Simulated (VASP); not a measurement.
A convergence study with VASP on CrRh3 (space group Pmm2): a few settings are varied, all else stays as given below, so the limit is that of these other settings. The cell's lengths are 1 % over those of the tabulated start and one atom is moved, so it is off equilibrium.

```
CrRh3
1.0
    3.82846     0.00000     0.00000
    0.00000     3.82846     0.00000
    0.00000     0.00000     3.82846
Cr Rh
1 3
Direct
  0.00000   0.00000   0.00000
  0.00000   0.50000   0.50000
  0.50000   0.00000   0.50000
  0.51583   0.50000   0.00000
```

Computed with PBEsol GGA, VASP's PBE PAW potentials (set 64) (plane waves; VASP 6.6.1). The last row used: ADDGRID = .TRUE., 500 eV cut-off, 9×9×9 Γ-centred mesh, first-order Methfessel-Paxton smearing of 0.10 eV, potentials Cr_pv Rh_pv.

Other spin orders were not tried in this run.

```
setting                                         E (eV/atom)  pressure (GPa)  largest force (eV/Å)  moment (μB)  plane waves
----------------------------------------------  -----------  --------------  --------------------  -----------  -----------
ADDGRID = unset, ENCUT = 200, PREC = Low            -8.0829         -162.30                 0.230        1.340          372
ADDGRID = unset, ENCUT = 200, PREC = Normal         -8.0832         -162.32                 0.236        1.340          372
ADDGRID = .TRUE., ENCUT = 200, PREC = Normal              …         -162.30                 0.236            …          372
ADDGRID = unset, ENCUT = 200, PREC = Accurate       -8.0853         -162.42                 0.239        1.340          372
ADDGRID = .TRUE., ENCUT = 200, PREC = Accurate      -8.0852         -162.43                 0.239        1.340          372
ADDGRID = unset, ENCUT = 300, PREC = Low            -8.7350          -16.71                 0.379        1.238          691
ADDGRID = unset, ENCUT = 300, PREC = Normal         -8.7354          -16.70                 0.385        1.238          691
ADDGRID = .TRUE., ENCUT = 300, PREC = Normal        -8.7353          -16.69                 0.385        1.238          691
ADDGRID = unset, ENCUT = 300, PREC = Accurate       -8.7361          -16.61                 0.385        1.238          691
ADDGRID = .TRUE., ENCUT = 300, PREC = Accurate      -8.7361          -16.61                 0.384        1.238          691
ADDGRID = unset, ENCUT = 400, PREC = Low            -8.7244          -17.26                 0.385        1.239         1032
ADDGRID = unset, ENCUT = 400, PREC = Normal         -8.7247          -17.23                 0.390        1.239         1032
ADDGRID = .TRUE., ENCUT = 400, PREC = Normal        -8.7247          -17.24                 0.391        1.239         1032
ADDGRID = unset, ENCUT = 400, PREC = Accurate       -8.7247          -17.24                 0.391        1.239         1032
ADDGRID = .TRUE., ENCUT = 400, PREC = Accurate      -8.7247          -17.24                 0.391        1.239         1032
ADDGRID = unset, ENCUT = 500, PREC = Low                  …               …                 0.385            …         1439
ADDGRID = unset, ENCUT = 500, PREC = Normal         -8.7246          -16.08                 0.391        1.239         1439
ADDGRID = .TRUE., ENCUT = 500, PREC = Normal        -8.7246          -16.08                 0.391        1.239         1439
ADDGRID = unset, ENCUT = 500, PREC = Accurate       -8.7246          -16.09                 0.391        1.239         1439
ADDGRID = .TRUE., ENCUT = 500, PREC = Accurate      -8.7246          -16.08                 0.391        1.239         1439
```

**Question.** Fill in the missing entries.

**Answer.** 
- ADDGRID = unset, ENCUT = 500, PREC = Low, E (eV/atom): -8.7242
- ADDGRID = unset, ENCUT = 500, PREC = Low, pressure (GPa): -16.10
- ADDGRID = unset, ENCUT = 500, PREC = Low, moment (μB): 1.240
- ADDGRID = .TRUE., ENCUT = 200, PREC = Normal, E (eV/atom): -8.0831
- ADDGRID = .TRUE., ENCUT = 200, PREC = Normal, moment (μB): 1.339

Left out are rungs that failed or repeat a setting and relaxations that didn't move; long series are thinned to 24 rows.

The structure comes from a computed database's CrRh3 entry (space group no. 221); how it stands against other phases isn't given here. The cell was not relaxed at this level, it is distorted from the ideal structure.
